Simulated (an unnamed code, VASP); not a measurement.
# Al34Ga20O81 (amorphous 37Ga2O3-63Al2O3 (mol %)): VASP beside the unnamed code, part 2 of 2

Aim: how closely do two programs agree when they are given the same cell, functional and k mesh? Of the first pair: The structure shown is the start of the unnamed-code relaxation below; VASP solves that cell, so the two are compared at the walk's first step.

VASP 6.6.1 and the unnamed code.

So far. Step 3 (VASP: single point, PBE, start cell, pair 1): The run ends at a pressure of 7.69 GPa, with forces up to 2.3 eV/Å.

**6. VASP: single point, PBE, relaxed atoms in a fixed cell, pair 2**

Level of this step: PBE; plane waves and PAW (Ga_d, Al, O) (VASP).

The same cell, functional, mesh and smearing now go to VASP, with its own data sets.

The input, INCAR:

```
SYSTEM = Al34Ga20O81
PREC = Accurate
ENCUT = 520
EDIFF = 1E-06
NELM = 120
ISMEAR = 0
SIGMA = 0.05
LREAL = Auto
ALGO = Normal
GGA = PE
NBANDS = 528
LORBIT = 11
LWAVE = .FALSE.
LCHARG = .FALSE.
ISIF = 2
LASPH = .TRUE.
GGA_COMPAT = .FALSE.
EFERMI = MIDGAP
NCORE = 4
```

The input, POSCAR:

```
Al34Ga20O81
1.0
   11.0522700000      0.0000000000      0.0000000000
    0.0000000000     11.0522700000      0.0000000000
    0.0000000000      0.0000000000     11.0522700000
Ga Al O
20 34 81
Direct
    0.6841400000      0.8312700000      0.4726200000
    0.2454100000      0.6238700000      0.3618500000
    0.3194100000      0.2168900000      0.3822800000
    0.5711500000      0.5977900000      0.8208900000
    0.0950800000      0.4124900000      0.6955100000
    0.8419400000      0.4283400000      0.8367900000
    0.2268600000      0.7700000000      0.1268100000
    0.5323900000      0.8949700000      0.7691200000
    0.7460000000      0.5240700000      0.3192000000
    0.4530600000      0.5764000000      0.0875100000
    0.1539000000      0.4619900000      0.1595600000
    0.3808000000      0.7780500000      0.5159600000
    0.3792000000      0.5177900000      0.6276000000
    0.8661300000      0.1397800000      0.9942700000
    0.4722200000      0.8511200000      0.0538100000
    0.9598400000      0.6464600000      0.2032000000
    0.8662000000      0.7145600000      0.7363600000
    0.7179600000      0.9402000000      0.9491900000
    0.3134500000      0.4305300000      0.8850000000
    0.3270900000      0.2071100000      0.1292700000
    0.9498600000      0.8247800000      0.0044700000
    0.1442000000      0.8852200000      0.4732800000
    0.8526300000      0.3829400000      0.1280300000
    0.0763000000      0.5886100000      0.9179500000
    0.3272900000      0.7283300000      0.8508600000
    0.4294700000      0.2888300000      0.5958100000
    0.2010700000      0.9828800000      0.9941200000
    0.7466900000      0.0226500000      0.6599900000
    0.0269800000      0.9426900000      0.2274000000
    0.6605300000      0.5968300000      0.5481300000
[... 99 atom lines left out ...]
    0.9564300000      0.6593300000      0.0024300000
    0.2895700000      0.8960300000      0.8710200000
    0.8037000000      0.3659000000      0.2808800000
    0.1964200000      0.2675600000      0.4892800000
    0.8986900000      0.6132100000      0.3637100000
    0.5883100000      0.2926000000      0.6068500000
```

The input, KPOINTS:

```
Automatic mesh
0
Gamma
1 1 1
0 0 0
```

Potentials, in the order of the species: Ga_d, Al and O (PBE family, release 64).

Launch:

```bash
$ mpirun -np 16 vasp_gam
```

What it wrote:

```text
[... set-up lines as in an earlier step ...]
 entering main loop
       N       E                     dE             d eps       ncg     rms          rms(c)
DAV:   1     0.221283650239E+05    0.22128E+05   -0.31225E+05  1064   0.260E+03
DAV:   2     0.494320688323E+04   -0.17185E+05   -0.16117E+05  1056   0.797E+02
DAV:   3    -0.378603918595E+03   -0.53218E+04   -0.49167E+04  1464   0.337E+02
DAV:   4    -0.101613191552E+04   -0.63753E+03   -0.62765E+03  1504   0.126E+02
[...]
DAV:  17    -0.911018904464E+03   -0.10953E-04   -0.13228E-04  1248   0.371E-02    0.664E-03
DAV:  18    -0.911018904426E+03    0.37762E-07   -0.13799E-05  1064   0.215E-02    0.413E-03
DAV:  19    -0.911018904491E+03   -0.64363E-07   -0.74764E-06   992   0.145E-02
   1 F= -.91101890E+03 E0= -.91101890E+03  d E =0.000000E+00
```

Hardware: 16 MPI ranks of AMD EPYC 7R43 (Zen 3), shared host.

OUTCAR, selected parts (step 6):

```text
  Total       57.0800946     94.9212014     58.1831834     -4.1869236     -0.9242498     -8.0212354
  in kB       67.7393163    112.6469275     69.0483975     -4.9687960     -1.0968455     -9.5191328
  external PRESSURE =      83.1448804 kB  Pullay stress =       0.0000000 kB

 POSITION                                       TOTAL-FORCE (eV/Angst)
 -----------------------------------------------------------------------------------
      7.56130      9.18742      5.22352         0.027942      0.008028     -0.006196
      2.71234      6.89518      3.99926        -0.019664     -0.015172      0.003248
      3.53021      2.39713      4.22506        -0.003252      0.017792      0.031276
[...]
9.14012      5.14362     11.01292        -0.008264     -0.001246      0.032575
      8.33540      8.64409      0.11185         0.007676     -0.023956      0.010559
      5.92236      9.40382      6.10262        -0.007346      0.009314      0.036665
      4.25778      6.31162      9.07657        -0.008666      0.040872      0.000945
     10.21429      0.47801      3.43471         0.014131      0.010627     -0.009402
      6.63932      6.19612     10.95059         0.041729     -0.003030      0.018930
      7.92149      9.60962      3.45317         0.002163     -0.002409     -0.026736
      6.07610      6.38346      7.23824         0.012531      0.008940     -0.037164
      8.85906     10.33343      5.94159         0.007100      0.017996      0.006799
     11.01458      7.41640      7.02538         0.046735     -0.004277     -0.020787
[...]
-----------------------------------------------------------------------------------
    total drift:                               -0.021685      0.011851     -0.025447

  FREE ENERGIE OF THE ION-ELECTRON SYSTEM (eV)
  ---------------------------------------------------
  free  energy   TOTEN  =      -911.0189044907 eV

  energy  without entropy=     -911.0189044907  energy(sigma->0) =     -911.01890449

[... 2 parts as in an earlier step ...]

[... 1 further part left out ...]
[key lines of the parts left out:]
E-fermi :   6.2544
```

The run ends at a pressure of 8.31 GPa, with forces up to 0.062 eV/Å.

**7. Comparison**

Compared:

```csv
quantity,unnamed code,VASP,difference
gap on the k mesh (eV),2.933,2.917,+0.016
```

The largest component of a force difference here is 56 meV/Å. A gap on the mesh is an upper bound, since the band edges may lie between its points.

**8. What came out**

```yaml
r_m_s_force_difference_single_point_pbe_start_cell_pair_1: 2.7 % of the r.m.s. force
r_m_s_force_difference_single_point_pbe_relaxed_atoms_in_a_fixed_cell_pair_2: 18 meV/Å
```

In words: The r.m.s. force difference is 18 meV/Å (single point, PBE, relaxed atoms in a fixed cell, pair 2), beyond the 12 meV/Å picked in this series as the mark of a large difference. What causes the difference of the single point, PBE, relaxed atoms in a fixed cell, pair 2 pair stays open here. Such differences can come from data sets, numerical settings and the points named under the comparisons, not from the functional's error against experiment.

[Lines on the potential files, build, host, timing and source positions are cut from VASP's logs without a mark.]

[Logs are printed without paths, hosts, clocks, repeated set-up lines and the standing remarks that a program may print on its own settings, such as how far it seeks lower states.]

[Hosts, paths, dates, database ids (printed as entryN), source tags and the programs' standing remarks are cut or masked in the printed files.]

[VASP runs that did not converge can be left out without a line of their own.]
